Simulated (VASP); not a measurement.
Set up this calculation in VASP 6.6.1, as the native input.

| Property | Result |
| --- | --- |
| Task | relaxation of cell and atoms |
| Functional | PBE |
| Potentials or basis | VASP PAW PBE potentials, release 64 (Cd, Te, O) |
| Cutoff | 520 eV |
| k mesh | 3 × 3 × 2 |
| Occupations | gaussian, width 0.15 eV |
| Spin | no spin polarisation |
| Further INCAR settings | PREC = Normal; LREAL = Auto; ALGO = Fast; EDIFF = 0.0001; IBRION = 2; EDIFFG = -0.08; NSW = 24; ISIF = 3 |

The structure of CdTeO3 lies in POSCAR:

```
CdTeO3
1.0
    5.8299235000      0.0000000000      0.0000000000
   -2.9149617500      5.0488618500      0.0000000000
    0.0000000000      0.0000000000      7.1001816300
Cd Te O
2 2 6
Direct
    0.3333333300      0.6666666700      0.5000000000
    0.6666666700      0.3333333300      0.5000000000
    0.3333333300      0.6666666700      0.0000000000
    0.6666666700      0.3333333300      0.0000000000
    0.8332728700      0.1667271300      0.0000000000
    0.8332728700      0.6665457400      0.0000000000
    0.3334542600      0.1667271300      0.0000000000
    0.1667271300      0.8332728700      0.0000000000
    0.1667271300      0.3334542600      0.0000000000
    0.6665457400      0.8332728700      0.0000000000
```

The cell was built by a generator and needn't be a form met in nature.

These files were run (other wordings do the same):

INCAR

```
SYSTEM = CdTeO3
PREC     = Normal         ! precision mode
ENCUT    = 520            ! plane-wave cutoff, eV
EDIFF    = 1E-4           ! SCF threshold, eV
ISMEAR   = 0              ! smearing method
SIGMA    = 0.15           ! smearing width, eV
LREAL    = Auto         
LASPH    = .TRUE.         ! aspherical terms in the spheres
NELM     = 60             ! most SCF steps
ALGO     = Fast           ! electronic algorithm
ISIF     = 3              ! what is computed and relaxed
LWAVE    = .FALSE.        ! write WAVECAR
LCHARG   = .FALSE.        ! write CHGCAR
GGA      = PE             ! functional
IBRION   = 2              ! ionic algorithm
NSW      = 24             ! ionic steps
EDIFFG   = -0.08          ! ionic threshold
```

KPOINTS

```
Automatic mesh
0
G
  3 3 2
  0 0 0
```

Potentials or basis: VASP PAW PBE potentials, release 64 (Cd, Te, O).

Command:

```bash
$ cat potpaw_PBE.64/Cd/POTCAR potpaw_PBE.64/Te/POTCAR potpaw_PBE.64/O/POTCAR > POTCAR
$ mpirun -np 1 vasp_std > vasp.out
```

Results of the run:

The relaxed volume is 28.54 Å³/atom. The relaxed cell is a = 7.368 Å, b = 7.368 Å, c = 6.072 Å, α = 90.00°, β = 90.00°, γ = 120.00°, the space group after relaxing (to 0.05 Å) is P6/mmm (No. 191) and the energy gained by relaxing is 1593.6 meV/atom. The ionic steps are 17, the pressure after relaxing is 0.0 GPa and the largest force after relaxing is 0.035 eV/Å. The band gap on the k mesh is none (metal or under the smearing width).

Caveat: the k mesh is coarse (spacing up to 0.44 Å⁻¹), so the values aren't converged; the volume moved by over 15 % at a fixed basis, so the end points are rough.

Run time: 4.9 min on 1 thread of Intel(R) Xeon(R) Platinum 8488C (Sapphire Rapids), on a shared host, peak memory 0.25 GiB.
